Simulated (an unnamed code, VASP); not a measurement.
Ga2SbP in VASP and in the unnamed code

Contents of POSCAR:

```
Ga2SbP
1.0
    2.0502117293      1.1836902938      6.6642305113
   -2.0502117293      1.1836902938      6.6642305113
    0.0000000000     -2.3673805876      6.6642305113
P Sb Ga
1 1 2
Direct
    0.0000986830      0.0000986830      0.0000986830
    0.5002963673      0.5002963673      0.5002963673
    0.6321420717      0.6321420717      0.6321420717
    0.1174628781      0.1174628781      0.1174628781
```

INCAR.step1

```
  ALGO = Normal
  EDIFF = 1E-4
  ENCUT = 520
  GGA = PE
  ISMEAR = -1
  LASPH = True
  LCHARG = False
  LREAL = False
  LWAVE = True
  NBANDS = 26
  NELM = 100
  PREC = Accurate
  SIGMA = 0.02
```

INCAR.step2

```
  ALGO = Normal
  EDIFF = 1E-7
  ENCUT = 520
  ISIF = 2
  ISMEAR = -1
  ISTART = 1
  LASPH = True
  LCHARG = True
  LELF = True
  LMIXTAU = True
  LREAL = False
  LVHAR = True
  LWAVE = False
  METAGGA = R2SCAN
  NBANDS = 26
  NELM = 100
  PREC = Accurate
  SIGMA = 0.02
```

KPOINTS

```
k-points
0
Gamma
  8 8 8
```

Input for the unnamed code:

```yaml
crystal:
  lattice:
    - [2.0502117293, 1.1836902938, 6.6642305113]
    - [-2.0502117293, 1.1836902938, 6.6642305113]
    - [0.0, -2.3673805876, 6.6642305113]
  atoms:
    - { symbol: P, position: [9.8683e-05, 9.8683e-05, 9.8683e-05] }
    - { symbol: Sb, position: [0.5002963673, 0.5002963673, 0.5002963673] }
    - { symbol: Ga, position: [0.6321420717, 0.6321420717, 0.6321420717] }
    - { symbol: Ga, position: [0.1174628781, 0.1174628781, 0.1174628781] }
kpoints:
  mp_grid: { grid: [8, 8, 8] }
  band_path:
    path:
      - [0.0, 0.0, 0.0]
      - [-0.5, -0.5, -0.5]
      - [-0.5, -0.1874012787, -0.8125987213]
      - [-0.1874012787, 0.1874012787, -0.5]
      - [0.0, 0.0, -0.5]
      - [0.0, 0.3437006394, -0.3437006394]
      - [-0.3437006394, 0.0, -0.6562993606]
      - [-0.5, 0.0, -0.5]
      - [-0.2, -0.2, -0.2]
    npoints: 1
hamiltonian:
  xc: r2scan
scf:
  occupations: { method: fermi_dirac, width: 0.02 }
  n_extra_bands: 5
output:
  forces: true
  stress: true
  eigenvalues: true
```

Change from the starting cell: uniaxial_z strain -0.7%.

Alike in both runs: task single point; functional r2SCAN; k mesh 8 × 8 × 8; occupations fermi-dirac, width 0.02 eV; no spin polarisation.

|  | VASP | unnamed code |
| --- | --- | --- |
| version | VASP 6.6.1 | unnamed code |
| potentials or method | VASP PAW PBE potentials, release 64 (P, Sb, Ga_d) | plane waves, PAW |
| plane-wave cutoff (eV) | 520 | 500 |
| valence electrons in the cell | 36 | 46 |

VASP gave:

```
pressure (GPa)                                  : 0.5
largest component of the traceless stress (GPa) : 0.64
rms of the force components (eV/Å)              : 0.003
```

Question: What did the unnamed code give for the same quantities?

Answer: Pressure (GPa): 0.5; largest component of the traceless stress (GPa): 0.64; rms of the force components (eV/Å): 0.004.

Atom by atom the forces differ by 0.006 eV/Å (rms over components). The functional is the same, so the differences come from potentials, cutoffs and numerics. The two sets of potentials don't hold the same shells in valence.

Caveats: the PAW data sets were made with another functional, which shifts forces and pressure a little (VASP). The runs have no spin-orbit coupling, so splittings on Sb are missing.
